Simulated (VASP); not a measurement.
**Ge in VASP 6.6.1, single-point calculation**

INCAR

```
NELM = 53
SIGMA = 0.02
IBRION = -1
PREC = Accurate
GGA = PE
LASPH = .TRUE.
ISIF = 2
EDIFF = 1E-7
NSW = 0
ENCUT = 520
LCHARG = .FALSE.
NBANDS = 21
LWAVE = .FALSE.
LREAL = .FALSE.
ISMEAR = -1
```

KPOINTS

```
KPOINTS created by Atomic Simulation Environment
0
Gamma
4 4 4
0 0 0
```

POSCAR

```
Ge
 1.0000000000000000
     0.0000000000000000    5.3609099999999996    5.3609099999999996
     5.4681300000000004    0.0000000000000000    5.3609099999999996
     5.4681300000000004    5.3609099999999996    0.0000000000000000
 Ge
   2
Cartesian
  0.0000000000000000  0.0000000000000000  0.0000000000000000
  2.7340650000000002  2.6804549999999998  2.6804549999999998
```

The recommended PBE PAW datasets give the neutral cell 28 valence electrons.

Command

```
mpirun -np 1 vasp_std
```

OSZICAR

```
N       E                     dE             d eps       ncg     rms          rms(c)
DAV:   1     0.151327956184E+03    0.15133E+03   -0.13649E+04   582   0.139E+03
DAV:   2     0.178945829059E+02   -0.13343E+03   -0.13095E+03   575   0.295E+02
DAV:   3    -0.815465505993E+00   -0.18710E+02   -0.18534E+02   672   0.115E+02
DAV:   4    -0.183838584147E+01   -0.10229E+01   -0.10074E+01   615   0.285E+01
DAV:   5    -0.188920380073E+01   -0.50818E-01   -0.50806E-01   833   0.615E+00    0.589E-01
DAV:   6    -0.188831761237E+01    0.88619E-03   -0.24717E-02   606   0.133E+00    0.372E-01
DAV:   7    -0.189392102112E+01   -0.56034E-02   -0.29050E-02   680   0.711E-01    0.983E-02
DAV:   8    -0.189521548545E+01   -0.12945E-02   -0.17355E-03   621   0.536E-01    0.475E-02
DAV:   9    -0.189547391907E+01   -0.25843E-03   -0.38429E-04   665   0.866E-02    0.661E-03
DAV:  10    -0.189547150760E+01    0.24115E-05   -0.23429E-05   664   0.681E-02    0.308E-03
DAV:  11    -0.189547058616E+01    0.92144E-06   -0.11791E-06   457   0.791E-03    0.970E-04
DAV:  12    -0.189547028720E+01    0.29896E-06   -0.43802E-07   467   0.416E-03    0.349E-04
DAV:  13    -0.189547023016E+01    0.57034E-07   -0.42521E-08   442   0.253E-03
   1 F= -.18954702E+01 E0= -.18884139E+01  d E =-.141127E-01
```

Standard output (part)

```
POSCAR found type information on POSCAR Ge
 POSCAR found :  1 types and       2 ions
 LDA part: xc-table for (Slater+PW92), standard interpolation
 POSCAR, INCAR and KPOINTS ok, starting setup
 WAVECAR not read
 entering main loop
```

It converged. Results: gap between bands v and c on the k mesh -0.12 eV (bands overlap: a metal); least direct gap on the k mesh 0.00 eV; pressure -1.4 GPa. Band v is the last that the valence electrons fill when counted band by band, and c is the next.

Question: Why shouldn't this run be trusted?

Answer: Cell typed in bohr. On sound settings PBE gives a gap of 0.00 eV on its mesh and a pressure of 1.5 GPa for the intended cell.

Time and hardware: the VASP run behind this (2 atoms in its input) needed 98 s of wall time on one MPI rank of Intel Xeon Platinum 8488C. The host was shared, so the time is rough.
